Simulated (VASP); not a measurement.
# LuPt3 (Pm-3m) in VASP: notebook, part 2 of 2

VASP 6.6.1. Earlier steps stand in the parts before.

### Step 4. Single point, r2SCAN

This run uses another cell than the first one, of 16.80 Å³/atom.

POSCAR

```
LuPt3
1.0
    4.0654064186      0.0000000000      0.0000000000
    0.0000000000      4.0654064186      0.0000000000
    0.0000000000      0.0000000000      4.0654064186
Lu Pt
1 3
Direct
    0.0000000000      0.0000000000      0.0000000000
    0.0000000000      0.5000000000      0.5000000000
    0.5000000000      0.0000000000      0.5000000000
    0.5000000000      0.5000000000      0.0000000000
```

INCAR.step1

```
PREC = Accurate ; ENCUT = 520
ISMEAR = -1 ; SIGMA = 0.05
LREAL = F ; LASPH = T
NELM = 100 ; NBANDS = 36
GGA = PE ; ALGO = Normal
EDIFF = 1E-4 ; LWAVE = T
LCHARG = F
```

INCAR.step2

```
PREC = Accurate ; ENCUT = 520
EDIFF = 1E-7 ; ISMEAR = -1
SIGMA = 0.05 ; LREAL = F
LASPH = T ; NELM = 100
ALGO = Normal ; ISIF = 2
LWAVE = F ; LCHARG = F
METAGGA = R2SCAN ; LMIXTAU = T
NBANDS = 36 ; ISTART = 1
```

KPOINTS

```
Automatic mesh
0
Gamma
  6 6 6
```

Potentials or basis: VASP PAW PBE potentials, release 64 (Lu, Pt).

Command:

```bash
cat potpaw_PBE.64/Lu/POTCAR potpaw_PBE.64/Pt/POTCAR > POTCAR
cp INCAR.step1 INCAR
mpirun -np 1 vasp_std > vasp.out
cp INCAR.step2 INCAR
mpirun -np 1 vasp_std > vasp.out
```

OUTCAR:

```text
PREC = Accurate
   ENCUT = 520
   EDIFF = 1E-7
   ISMEAR = -1
   LREAL = F
   LASPH = T
   NELM = 100
   ISIF = 2
   METAGGA = R2SCAN
   ISTART = 1

 ion  position               nearest neighbor table
   1  0.000  0.000  0.000-   2 2.87   3 2.87   4 2.87   2 2.87   3 2.87   2 2.87   4 2.87   2 2.87
                             3 2.87   4 2.87   3 2.87   4 2.87
   2  0.000  0.500  0.500-   1 2.87   3 2.87   4 2.87   1 2.87   4 2.87   1 2.87   3 2.87   1 2.87
                             3 2.87   4 2.87   4 2.87   3 2.87
   3  0.500  0.000  0.500-   1 2.87   2 2.87   4 2.87   1 2.87   4 2.87   2 2.87   4 2.87   4 2.87
                             1 2.87   2 2.87   1 2.87   2 2.87
   4  0.500  0.500  0.000-   1 2.87   2 2.87   3 2.87   2 2.87   3 2.87   1 2.87   3 2.87   3 2.87
                             1 2.87   2 2.87   2 2.87   1 2.87

  LATTYP: Found a simple cubic cell.
 ALAT       =     4.0654064186

  Lattice vectors:

 A1 = (   4.0654064186,   0.0000000000,   0.0000000000)
 A2 = (   0.0000000000,   4.0654064186,   0.0000000000)
 A3 = (   0.0000000000,   0.0000000000,   4.0654064186)

Analysis of symmetry for initial positions (statically):
=====================================================================
 Subroutine PRICEL returns:
 Original cell was already a primitive cell.

 Routine SETGRP: Setting up the symmetry group for a
 simple cubic supercell.

 Subroutine GETGRP returns: Found 48 space group operations
 (whereof 48 operations were pure point group operations)
 out of a pool of 48 trial point group operations.

The static configuration has the point symmetry O_h .

Analysis of symmetry for dynamics (positions and initial velocities):
=====================================================================
 Subroutine PRICEL returns:
 Original cell was already a primitive cell.

 Routine SETGRP: Setting up the symmetry group for a
 simple cubic supercell.

 Subroutine GETGRP returns: Found 48 space group operations
 (whereof 48 operations were pure point group operations)
 out of a pool of 48 trial point group operations.

The dynamic configuration has the point symmetry O_h .

 Subroutine INISYM returns: Found 48 space group operations
 (whereof 48 operations are pure point group operations),
 and found     1 'primitive' translations

----------------------------------------------------------------------------------------

                                     Primitive cell

  volume of cell :      67.1911

  direct lattice vectors                    reciprocal lattice vectors
     4.065406419  0.000000000  0.000000000     0.245977867  0.000000000  0.000000000
     0.000000000  4.065406419  0.000000000     0.000000000  0.245977867  0.000000000
     0.000000000  0.000000000  4.065406419     0.000000000  0.000000000  0.245977867

  length of vectors
     4.065406419  4.065406419  4.065406419     0.245977867  0.245977867  0.245977867

  position of ions in fractional coordinates (direct lattice)
     0.000000000  0.000000000  0.000000000
     0.000000000  0.500000000  0.500000000
     0.500000000  0.000000000  0.500000000
[... 25 lines left out ...]
     0.040996311  0.040996311  0.040996311

  Shift w.r.t. Gamma in fractional coordinates (k-lattice)
     0.000000000  0.000000000  0.000000000

 Subroutine IBZKPT returns following result:
 ===========================================

 Found     20 irreducible k-points:

 Following reciprocal coordinates:
            Coordinates               Weight
  0.000000  0.000000  0.000000      1.000000
  0.166667  0.000000  0.000000      6.000000
  0.333333  0.000000  0.000000      6.000000
  0.500000  0.000000  0.000000      3.000000
  0.166667  0.166667  0.000000     12.000000
  0.333333  0.166667  0.000000     24.000000
[... 12 lines left out ...]
  0.500000  0.500000  0.333333      6.000000
  0.500000  0.500000  0.500000      1.000000
   k-points           NKPTS =     20   k-points in BZ     NKDIM =     20   number of bands    NBANDS=     36
   number of dos      NEDOS =    301   number of ions     NIONS =      4
   total plane-waves  NPLWV =  27000
   dimension x,y,z NGX =    30 NGY =   30 NGZ =   30
   dimension x,y,z NGXF=    60 NGYF=   60 NGZF=   60
   ions per type =               1   3
   NGX,Y,Z   is equivalent  to a cutoff of  12.27, 12.27, 12.27 a.u.
   NGXF,Y,Z  is equivalent  to a cutoff of  24.54, 24.54, 24.54 a.u.
 SYSTEM =  unknown system
   PREC   = accura    normal or accurate (medium, high low for compatibility)
   ISTART =      1    job   : 0-new  1-cont  2-samecut
   ICHARG =      0    charge: 1-file 2-atom 10-const
   ISPIN  =      1    spin polarized calculation?
   LNONCOLLINEAR =      F non collinear calculations
   LSORBIT =      F    spin-orbit coupling
   LASPH  =      T    aspherical Exc in radial PAW
   ENCUT  =  520.0 eV  38.22 Ry    6.18 a.u.   7.56  7.56  7.56*2*pi/ulx,y,z
   NELM   =    100;   NELMIN=  2; NELMDL=  0     # of ELM steps
   EDIFF  = 0.1E-06   stopping-criterion for ELM
   LREAL  =      F    real-space projection
   EDIFFG = 0.1E-05   stopping-criterion for IOM
   NSW    =      0    number of steps for IOM
   IBRION =     -1    ionic relax: 0-MD 1-quasi-New 2-CG
   NFREE  =      0    steps in history (QN), initial steepest desc. (CG)
   ISIF   =      2    stress and relaxation
   ISYM   =      2    0-nonsym 1-usesym 2-fastsym
   POTIM  = 0.5000    time-step for ionic-motion
   TEBEG  =    0.0;   TEEND  =   0.0 temperature during run
   PSTRESS=    0.0 pullay stress
   NELECT =      55.0000    total number of electrons
   NUPDOWN=      -1.0000    fix difference up-down
   EMIN   =  10.00;   EMAX   =-10.00  energy-range for DOS
   EFERMI =   0.00;   METHOD = LEGACY
   ISMEAR =    -1;   SIGMA  =   0.05  broadening in eV -4-tet -1-fermi 0-gaus
   EFERMI_NEDOS =   21; number of points for ismear=-14 and -15
   IALGO  =     38    algorithm
   IMIX   =      4    mixing-type and parameters
     AMIX     =   0.40;   BMIX     =  1.00
     AMIX_MAG =   1.60;   BMIX_MAG =  1.00
  volume/ion in A,a.u.               =      16.80       113.36
  Fermi-wavevector in a.u.,A,eV,Ry     =   1.531411  2.893947 31.908650  2.345220
  Thomas-Fermi vector in A             =   2.638759
   LORBIT       =      0    0 simple, 1 ext, 2 COOP (PROOUT), +10 PAW based schemes
   METAGGA = R2SCAN    functional components
   LHFCALC =     F    Hartree Fock is set to
   AEXX    =    0.0000 exact exchange contribution
   IVDW    =     0    specifies the selected vdW correction
   LEPSILON=     F    determine dielectric tensor
   LRPA    =     F    only Hartree local field effects (RPA)
 non-spin polarized calculation
  energy-cutoff  :      520.00
  volume of cell :       67.19
 maximum number of plane-waves:      1856
   NGX = 15   NGY = 15   NGZ = 15

 number of electron      55.0000020 magnetization

 Free energy of the ion-electron system (eV)
  ---------------------------------------------------
  ext. energy  EPLUGINS =         0.00000000
  ---------------------------------------------------
  free energy    TOTEN  =      -197.06997611 eV

  energy without entropy =     -197.04531984  energy(sigma->0) =     -197.05764797

 E-fermi :   7.9892     XC(G=0): -14.1633

 val. band max:        7.9801784769   @ k =   0.3333   0.1667   0.1667
 cond. band min:       8.0153100918   @ k =   0.5000   0.5000   0.5000
 fundamental gap:      0.0351316149
 Fermi energy:         7.9892094842

 k-point     1 :       0.0000    0.0000    0.0000
  band No.  band energies     occupation
      1     -48.7864      2.00000
      2     -18.8720      2.00000
      3     -18.8720      2.00000
      4     -18.8720      2.00000
      5      -0.9973      2.00000
      6       2.0647      2.00000
[... 769 lines left out ...]
     35      14.9168      0.00000
     36      18.2883      0.00000

------------------------ aborting loop because EDIFF is reached ----------------------------------------

  FORCE on cell =-STRESS in cart. coord.  units (eV):
  Direction    XX          YY          ZZ          XY          YZ          ZX
  --------------------------------------------------------------------------------------
  -------------------------------------------------------------------------------------
  Total       -0.4833395     -0.4833395     -0.4833395     -0.0000000     -0.0000000      0.0000000
  in kB      -11.5252674    -11.5252674    -11.5252674     -0.0000000     -0.0000000      0.0000000
  external PRESSURE =     -11.5252674 kB  Pullay stress =       0.0000000 kB

 VOLUME and BASIS-vectors are now :
 -----------------------------------------------------------------------------
  energy-cutoff  :      520.00
  volume of cell :       67.19
      direct lattice vectors                 reciprocal lattice vectors
     4.065406419  0.000000000  0.000000000     0.245977867  0.000000000  0.000000000
     0.000000000  4.065406419  0.000000000     0.000000000  0.245977867  0.000000000
     0.000000000  0.000000000  4.065406419     0.000000000  0.000000000  0.245977867

 POSITION                                       TOTAL-FORCE (eV/Angst)
 -----------------------------------------------------------------------------------
      0.00000      0.00000      0.00000         0.000000      0.000000      0.000000
      0.00000      2.03270      2.03270         0.000000      0.000000      0.000000
      2.03270      0.00000      2.03270         0.000000      0.000000      0.000000
      2.03270      2.03270      0.00000         0.000000      0.000000      0.000000
 -----------------------------------------------------------------------------------
    total drift:                                0.000000      0.000000     -0.000000

  FREE ENERGIE OF THE ION-ELECTRON SYSTEM (eV)
  ---------------------------------------------------
  free  energy   TOTEN  =      -197.0699761062 eV

  energy  without entropy=     -197.0453198437  energy(sigma->0) =     -197.05764797
```

Wall time 2.7 min (1 thread of Intel Xeon 6975P-C (Granite Rapids), shared host); peak memory 0.2 GiB.

Results:

```yaml
Free_energy: -197.0700 eV
Pressure: -1.2 GPa
Band_gap_on_the_k_mesh: zero (an odd number of electrons rules out a gap without spin polarisation)
```

Caveat: the PAW data sets were made with another functional, which shifts forces and pressure a little; spin-orbit coupling is left out, which moves the levels of the heavy elements.

### Step 5. The runs side by side

| cell | gap on the mesh (eV) | pressure (GPa) |
| --- | --- | --- |
| a = 4.038 Å, 4 atoms | none | 3.0 |
| a = 4.052 Å, 4 atoms | none | 0.9 |
| a = 4.065 Å, 4 atoms | none | -1.2 |

Alike in all rows: task single point; level r2SCAN; potentials or basis VASP PAW PBE potentials, release 64 (Lu, Pt); no spin polarisation; k mesh 6 × 6 × 6; cutoff (eV) 520; smearing fermi-dirac 0.05 eV.

Caveats: the PAW data sets were made with another functional, which shifts forces and pressure a little; spin-orbit coupling is left out, which moves the levels of the heavy elements; the cell stands under pressure (at least some runs).

Absolute energies hang on the potentials; compare differences alone.

The gap in the log of VASP goes by the Fermi energy; the results here count the filled bands.